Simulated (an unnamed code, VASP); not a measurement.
**LiCl: VASP beside the unnamed code**

One calculation is typed for both programs; each brings its own data sets. How far apart do they land? The cell is generated by rule, not measured, and may not be a known phase. The structure shown is the end of the unnamed-code relaxation below.

Calculated with the unnamed code; plane waves, with VASP 6.6.1 beside it; PBE.

The structure was built from a prototype and need not be the compound's stable phase.

## Step 1: The starting structure

It takes space group I4/mmm (No. 139, tetragonal). The conventional cell has a = 3.677 Å, b = 3.677 Å, c = 5.113 Å, α = 90.00°, β = 90.00°, γ = 90.00°. Cl has 6 Li at 2.56 to 2.60 Å nearest. Nearest to Li lie 6 Cl at 2.56 to 2.60 Å. Farther neighbours and most contacts between anions are not listed.

## Step 2: unnamed code: relaxation, PBE

The unnamed code runs on its default PAW (the set named soft_2) files.

This run makes the geometry at which the two programs are then compared.

The input, input.yaml:

```yaml
crystal:
  lattice:
    - [3.677, 0.0, 0.0]
    - [0.0, 3.677, 0.0]
    - [0.0, 0.0, 5.1149557118]
  atoms:
    - { symbol: Cl, position: [0.0, 0.0, 0.0] }
    - { symbol: Li, position: [0.5, 0.5, 0.0] }
    - { symbol: Cl, position: [0.5, 0.5, 0.5] }
    - { symbol: Li, position: [0.0, 0.0, 0.5] }
kpoints:
  mp_grid: { grid: [6, 6, 6] }
scf:
  occupations: { method: fixed }
  max_iter: 120
hamiltonian:
  xc: pbe
output: {}
relax:
  f_tol: 0.01
  max_steps: 40
  cell: { fix: [a, b, angles] }
```

The run is started by

```bash
$ dft run input.yaml --threads 4 --pin off --max-ram 10240MiB --backend cpu --events-out ev --progress --plain --runs-dir out
```

Numbers of over 12 decimals in the logs are rounded to 6 here.

Log:

```text
Engine: dft, aarch64-unknown-linux-gnu
Pseudopotentials: kind: paw
Pseudopotential: Cl, paw, valence charge 7, recommended cutoff 420 eV (normal), Cl.paw
Pseudopotential: Li, paw, valence charge 3, recommended cutoff 420 eV (normal), Li.paw
Functional definition: PBE
  parameter kappa = 0.804
  parameter beta = 0.066725
  exchange = pbe_x(kappa = kappa, mu = beta*pi^2/3)
  correlation = pbe_c(beta = beta)
Crystal: 4 atoms, lattice volume = 69.156 Å³
Basis set: ecut = 420 eV, 1337 PW (Γ), exchange–correlation on 50×50×72 points (8 copies of the dense FFT grid, shifted against one another)
Bands: 14, of which v1, the nominal top of the filled ones, is band 10 counted from 1 (9 counted from 0)
Symmetry: 32 space group operations
Space group: I4/mmm (ITA 139), of the structure as read, at distance tolerance 4.1e-5 Å
k-points: 40 of 216
Non-local potential: Cl, projectors of the file, l = 0: 2, l = 1: 2, l = 2: 2
Non-local potential: Li, projectors of the file, l = 0: 3, l = 1: 2, l = 2: 1
PAW form: soft (Blöchl's): semilocal exchange-correlation on the pseudo side does not see the compensation charge
PAW one-centre angular grid: Cl, 110 points (default); XC on 64 Gauss nodes
PAW one-centre angular grid: Li, 110 points (default); XC on 64 Gauss nodes
Initial density: superposition of atomic densities (neutral atoms: chi_scale 0, normalization atom), corrected by the library's trained network
Initial wavefunctions: pseudopotential atomic-orbital guess
Functional: x = pbe(κ = 0.804, μ = 0.219515), c = pbe(β = 0.066725)
SCF iter   1: F=—  HF=-2575.666259 eV  |F-HF|=—  |Δ(HF+E_count)|=         —  Δρ=2.26e-4  dr2=2.74e-5  ethr=1.77e-3  ⟨swp⟩=4.4  Hψ=2488  notcnv=0  defer=17
preconditioner: auto → none  [insulator: Δε(μ)=6.180 eV  Ē_g=12.883 eV  n_scr=14 (ndim 8)  ℏωp=17.9 eV  f_vac=0.000  ε∞_Penn≈2.9]
SCF iter   2: F=—  HF=-2575.665668 eV  |F-HF|=—  |Δ(HF+E_count)|=   5.91e-4  Δρ=1.62e-4  dr2=2.50e-5  ethr=1.37e-7  ⟨swp⟩=2.7  Hψ=1444  notcnv=0  defer=80
SCF iter   3: F=—  HF=-2575.665632 eV  |F-HF|=—  |Δ(HF+E_count)|=   3.63e-5  Δρ=6.39e-5  dr2=2.12e-6  ethr=1.25e-7  ⟨swp⟩=2.0  Hψ=880  notcnv=0  defer=80
SCF iter   4: F=—  HF=-2575.665631 eV  |F-HF|=—  |Δ(HF+E_count)|=   1.42e-6  Δρ=3.20e-5  dr2=7.68e-7  ethr=1.06e-8  ⟨swp⟩=2.4  Hψ=767  notcnv=0  defer=80
iter 5 did not close the SCF: its close was put off for the readings that it lacked (scf_convergence_deferred on its scf_iter line)
SCF iter   5: F=-2575.665630 eV  HF=-2575.665631 eV  |F-HF|=3.34e-8  |Δ(HF+E_count)|=   2.36e-7  Δρ=8.22e-6  dr2=4.57e-8  ethr=3.84e-9  ⟨swp⟩=2.4  Hψ=864  notcnv=0  defer=80
SCF iter   6: F=-2575.665630 eV  HF=-2575.665630 eV  |F-HF|=8.34e-10  |Δ(HF+E_count)|=   1.41e-8  Δρ=1.24e-6  dr2=1.13e-9  ethr=2.29e-10  ⟨swp⟩=2.0  Hψ=1967  notcnv=0
SCF 1 converged in 6 iterations: F = -2575.665630 eV  dr2 = 1.13e-9
  greatest PAW one-centre occupation: 1.000 electrons in one spin orbital (limit 2), on the Li atom at site 3 (counted from 0), in its partial waves of l = 0
relax step   1: F+E_penalty+E_count = -2575.66563049 eV  Δ(F+E_penalty+E_count) = +0.000e0 eV  max|allowed force component| = 9.060e-31 eV/Å  Δτ_max = 0.0000 Å  P = -0.363 GPa  Ω = 69.156 Å³  fix = [a, b, alpha, beta, gamma]  reactions: a -0.515, b -0.515 GPa  (6 SCF iters, dr2 threshold 1.00e-7 eV, accepted)
[...]
relax step   2: F+E_penalty+E_count = -2575.66563942 eV  Δ(F+E_penalty+E_count) = -8.921e-6 eV  max|allowed force component| = 3.383e-30 eV/Å  Δτ_max = 0.0000 Å  P = -0.349 GPa  Ω = 69.127 Å³  energy of the carried Pulay correction = +5.021e-7 eV  fix = [a, b, alpha, beta, gamma]  reactions: a -0.506, b -0.506 GPa  (4 SCF iters, dr2 threshold 8.27e-9 eV, accepted)
[...]
relax step   3: F+E_penalty+E_count = -2575.66563900 eV  Δ(F+E_penalty+E_count) = +4.190e-7 eV  max|allowed force component| = 1.846e-30 eV/Å  Δτ_max = 0.0000 Å  P = -0.349 GPa  Ω = 69.127 Å³  fix = [a, b, alpha, beta, gamma]  reactions: a -0.506, b -0.506 GPa  stress off target by 3.47e-2 GPa on what of the cell is left free  SCF on the basis re-selected at this cell (its energy is not comparable with the rows above)  (6 SCF iters)
basis re-selected at this cell: Δ(F+E_penalty+E_count) = +4.190e-7 eV, ΔP = +0.000 GPa vs the last step (what re-selecting the basis moved, of the pressure what is left beyond the Pulay correction that the steps carried, after the strain that the cell walked since its last selection, with what the two solves' SCF thresholds leave and, on support functions, any second-order correction that the steps lacked; it is no m [...]
SCF converged after 6 iterations
Free energy (F): -2575.665639 eV
Harris-Foulkes:  -2575.665639 eV  (|F-HF|=1.36e-11)
Internal energy: -2575.665639 eV  (E = F + TS)
E sigma→0 (E₀):  -2575.665639 eV
Fermi energy:    1.515708 eV
--- Per-component energies (eV) ---
  E_band       = -209.975742
  E_kinetic    = 366.947035
  E_local      = -660.035574  (includes V_loc(G=0)·N_el)
  E_nonlocal   = -9.534608
  E_hartree    = 192.841365
  E_xc         = -237.124813
  E_vxc        = -273.560137  (∫ρ·V_xc dr)
  E_paw        = -1360.829134  (= ΣΔE_a)
  E_vpaw       = -19.475434  (= ΣTr[D̂ρ^β])
  E_aug_tail   = 0.000189  (compensation charges beyond the density's cutoff)
  E_ewald      = -867.930100
  E_smearing   = -0.000000  (= −TS)
  E_closure    = 0.000000  (closes the sum)
  Σ components = -2575.665639   (vs F -2575.665639, Δ=0.00e0)
--- Forces (eV/Å), atoms counted from 1 ---
  atom   1  Cl    -0.00000000    -0.00000000     0.00000000
  atom   2  Li    -0.00000000    -0.00000000     0.00000000
  atom   3  Cl    -0.00000000    -0.00000000    -0.00000000
  atom   4  Li    -0.00000000    -0.00000000    -0.00000000
  max |Σ_I F_I| component: 1.01e-28 eV/Å
--- Stress (GPa, compression-positive) ---
       -0.506049      -0.000000      -0.000000
       -0.000000      -0.506049       0.000000
       -0.000000       0.000000      -0.034684
  P = ⅓ Tr σ = -0.3489 GPa (-3.489 kbar)
--- Relaxed structure (2 steps of the walk, 2 accepted, 1 SCFs on fresh bases) ---
  F+E_penalty+E_count = -2575.66563900 eV   max|allowed force component| = 1.846e-30 eV/Å   (the final SCF, on the basis selected at the relaxed cell)
  cell:  # Å, volume = 69.1266 Å³
    - [3.677, 0.0, 0.0]
    - [0.0, 3.677, 0.0]
    - [0.0, 0.0, 5.112791]
  atoms:
    - { symbol: Cl, position: [0, 0, 0.0] }
    - { symbol: Li, position: [0.5, 0.5, 0.0] }
    - { symbol: Cl, position: [0.5, 0.5, 0.500000] }
    - { symbol: Li, position: [0, 0, 0.500000] }
```

Run time: 1.6 s. Hardware: 4 threads of Arm Neoverse V1, shared host; peak memory 0.28 GiB.

The column dr2 measures how far the density is from self-consistency, as an energy; F and HF (Harris–Foulkes) agree once it is small.

## Step 3: VASP: single point, PBE

The same cell, functional and mesh now go to VASP, with its own data sets.

Lines of VASP's logs that name or quote its potential files are left out.

The input, INCAR:

```
SYSTEM = LiCl
PREC = Accurate
ENCUT = 750
EDIFF = 1E-06
NELM = 120
ISMEAR = 0
SIGMA = 0.01
LREAL = .FALSE.
ALGO = Normal
GGA = PE
NBANDS = 16
LORBIT = 11
LWAVE = .FALSE.
LCHARG = .FALSE.
ISIF = 2
LASPH = .TRUE.
GGA_COMPAT = .FALSE.
EFERMI = MIDGAP
```

The input, POSCAR:

```
LiCl
1.0
    3.6770000000      0.0000000000      0.0000000000
    0.0000000000      3.6770000000      0.0000000000
    0.0000000000      0.0000000000      5.1127912874
Cl Li
2 2
Direct
    0.0000000000      0.0000000000      0.0000000000
    0.5000000000      0.5000000000      0.5000000000
    0.5000000000      0.5000000000      0.0000000000
    0.0000000000      0.0000000000      0.5000000000
```

The input, KPOINTS:

```
Automatic mesh
0
Gamma
6 6 6
0 0 0
```

The projector-augmented-wave data sets are Cl and Li_sv (PBE family, release 64).

The run is started by

```bash
$ mpirun -np 1 vasp_std
```

Log:

```text
[banner, memory and clock lines left out]
running    1 mpi-ranks, on    1 nodes
 distrk:  each k-point on    1 cores,    1 groups
 distr:  one band on    1 cores,    1 groups

 POSCAR found type information on POSCAR ClLi
 POSCAR found :  2 types and       4 ions
 LDA part: xc-table for (Slater+PW92), standard interpolation
 POSCAR, INCAR and KPOINTS ok, starting setup
 FFT: planning ... GRIDC
 FFT: planning ... GRID_SOFT
 FFT: planning ... GRID
 WAVECAR not read
 entering main loop
       N       E                     dE             d eps       ncg     rms          rms(c)
DAV:   1     0.134811195944E+03    0.13481E+03   -0.10834E+04  1280   0.155E+03
DAV:   2    -0.162090429032E+01   -0.13643E+03   -0.13162E+03  1688   0.294E+02
DAV:   3    -0.145136862683E+02   -0.12893E+02   -0.12848E+02  2424   0.725E+01
DAV:   4    -0.148804569777E+02   -0.36677E+00   -0.36654E+00  1800   0.138E+01
DAV:   5    -0.148989985658E+02   -0.18542E-01   -0.18541E-01  2080   0.229E+00    0.335E+00
DAV:   6    -0.147528312126E+02    0.14617E+00   -0.30807E-01  1576   0.282E+00    0.245E+00
DAV:   7    -0.147563061187E+02   -0.34749E-02   -0.12285E-01  1992   0.185E+00    0.129E+00
DAV:   8    -0.147649026194E+02   -0.85965E-02   -0.17690E-02  1472   0.100E+00    0.187E-01
DAV:   9    -0.147650238878E+02   -0.12127E-03   -0.11011E-03  2008   0.222E-01    0.625E-02
DAV:  10    -0.147652283898E+02   -0.20450E-03   -0.21919E-04  1528   0.115E-01    0.204E-02
DAV:  11    -0.147652440923E+02   -0.15702E-04   -0.25712E-05  1736   0.395E-02    0.116E-02
DAV:  12    -0.147652445798E+02   -0.48750E-06   -0.18767E-06  1680   0.956E-03
   1 F= -.14765245E+02 E0= -.14765245E+02  d E =0.000000E+00
```

From OUTCAR (step 3):

```text
ion  position               nearest neighbor table
   1  0.000  0.000  0.000-   4 2.56   4 2.56   3 2.60   3 2.60   3 2.60   3 2.60
   2  0.500  0.500  0.500-   3 2.56   3 2.56   4 2.60   4 2.60   4 2.60   4 2.60
   3  0.500  0.500  0.000-   2 2.56   2 2.56   1 2.60   1 2.60   1 2.60   1 2.60
   4  0.000  0.000  0.500-   1 2.56   1 2.56   2 2.60   2 2.60   2 2.60   2 2.60

  LATTYP: Found a simple tetragonal cell.
 ALAT       =     3.6770000000
 C/A-ratio  =     1.3904790012

 Subroutine GETGRP returns: Found 16 space group operations
 (whereof 16 operations were pure point group operations)

The static configuration has the point symmetry D_4h.

 Found     40 irreducible k-points:

   k-points           NKPTS =     40   k-points in BZ     NKDIM =     40   number of bands    NBANDS=     16

   dimension x,y,z NGX =    36 NGY =   36 NGZ =   48
   dimension x,y,z NGXF=    72 NGYF=   72 NGZF=   96

   ENCUT  =  750.0 eV  55.12 Ry    7.42 a.u.   8.21  8.21 11.42*2*pi/ulx,y,z

   NELECT =      20.0000    total number of electrons

 k-points in reciprocal lattice and weights: Automatic mesh
   0.00000000  0.00000000  0.00000000       0.005
   0.16666667  0.00000000  0.00000000       0.019
   0.33333333  0.00000000  0.00000000       0.019
   0.50000000  0.00000000  0.00000000       0.009
   0.16666667  0.16666667  0.00000000       0.019
   0.33333333  0.16666667  0.00000000       0.037
   0.50000000  0.16666667  0.00000000       0.019
   0.33333333  0.33333333  0.00000000       0.019
   0.50000000  0.33333333  0.00000000       0.019
[...]
0.50000000  0.33333333  0.50000000       0.019
   0.50000000  0.50000000  0.50000000       0.005

 average (electrostatic) potential at core
       1 -92.7574       2 -92.7574       3 -62.2374       4 -62.2374

 E-fermi :   3.5077

 k-point     1 :       0.0000    0.0000    0.0000
  band No.  band energies     occupation
    ...
      6      -0.6890      2.00000
      7      -0.6890      2.00000
      8       0.3682      2.00000
      9       0.4161      2.00000
     10       0.4161      2.00000
     11       6.5993      0.00000
     12       8.2018      0.00000
     13       8.6774      0.00000
     14      12.2722      0.00000
     15      12.2722      0.00000
    ...

 k-point     2 :       0.1667    0.0000    0.0000
  band No.  band energies     occupation
    ...
      6      -1.0283      2.00000
      7      -0.5661      2.00000
      8      -0.1063      2.00000
      9       0.1990      2.00000
     10       0.4124      2.00000
     11       7.1572      0.00000
     12       8.3712      0.00000
     13       9.4204      0.00000
     14      11.4279      0.00000
     15      12.1168      0.00000
    ...

 k-point     3 :       0.3333    0.0000    0.0000
  band No.  band energies     occupation
    ...
      6      -1.5417      2.00000
      7      -1.0269      2.00000
      8      -0.2948      2.00000
      9      -0.2502      2.00000
     10       0.3421      2.00000
     11       8.0796      0.00000
     12       8.4955      0.00000
     13      10.6283      0.00000
     14      10.8090      0.00000
     15      10.8989      0.00000
    ...

  Total       -0.2582619     -0.2582619     -0.0542850      0.0000000      0.0000000      0.0000000
  in kB       -5.9858474     -5.9858474     -1.2581858      0.0000000      0.0000000      0.0000000
  external PRESSURE =      -4.4099602 kB  Pullay stress =       0.0000000 kB

  energy-cutoff  :      750.00
  volume of cell :       69.13
      direct lattice vectors                 reciprocal lattice vectors
     3.677000000  0.000000000  0.000000000     0.271960838  0.000000000  0.000000000
     0.000000000  3.677000000  0.000000000     0.000000000  0.271960838  0.000000000
     0.000000000  0.000000000  5.112791287     0.000000000  0.000000000  0.195587878

 POSITION                                       TOTAL-FORCE (eV/Angst)
 -----------------------------------------------------------------------------------
      0.00000      0.00000      0.00000         0.000000      0.000000     -0.000000
      1.83850      1.83850      2.55640        -0.000000     -0.000000     -0.000000
      1.83850      1.83850      0.00000         0.000000      0.000000      0.000000
      0.00000      0.00000      2.55640         0.000000      0.000000      0.000000
 -----------------------------------------------------------------------------------
    total drift:                                0.000000      0.000000      0.000000

  FREE ENERGIE OF THE ION-ELECTRON SYSTEM (eV)
  ---------------------------------------------------
  free  energy   TOTEN  =       -14.7652445798 eV

  energy  without entropy=      -14.7652445798  energy(sigma->0) =      -14.76524458

 total charge
# of ion       s       p       d       tot
------------------------------------------
    1        1.589   3.587   0.000   5.176
    2        1.589   3.587   0.000   5.176
    3        2.006   0.032   0.000   2.038
    4        2.006   0.032   0.000   2.038
--------------------------------------------------
tot          7.189   7.238   0.000  14.428

[... 3 further parts left out ...]
```

The run ends at a pressure of -0.44 GPa.

## Step 4: Comparison

Known differences besides the potentials themselves: fixed occupations in the unnamed code, narrow Gaussian smearing in VASP; the cutoff is 420 eV in the unnamed code and 750 eV in VASP; the unnamed code's pressure holds a Pulay correction, VASP's none. Total energies have different zeros and are not compared.

Compared:

```
              quantity  unnamed  VASP  difference
        pressure (GPa)   -0.35  -0.44       +0.09
gap on the k mesh (eV)   6.177  6.183      -0.006
```

A gap on the mesh is an upper bound, since the band edges may lie between its points.

## Step 5: Summary of results

* difference in gap on the k mesh (single point, PBE): -0.0058 eV

The difference in gap on the k mesh is -0.0058 eV (single point, PBE), within the 0.08 eV picked in this series as the mark of a large difference. How closely two codes agree says nothing of how well the functional describes the real material.

[Lines on the potential files, build, host, timing and source positions are cut from VASP's logs without a mark.]

[Logs are printed without paths, hosts, clocks, repeated set-up lines and the standing remarks that a program may print on its own settings, such as how far it seeks lower states.]

[Hosts, paths, dates, database ids (printed as entryN), source tags and the programs' standing remarks are cut or masked in the printed files.]

[VASP runs that did not converge can be left out without a line of their own.]
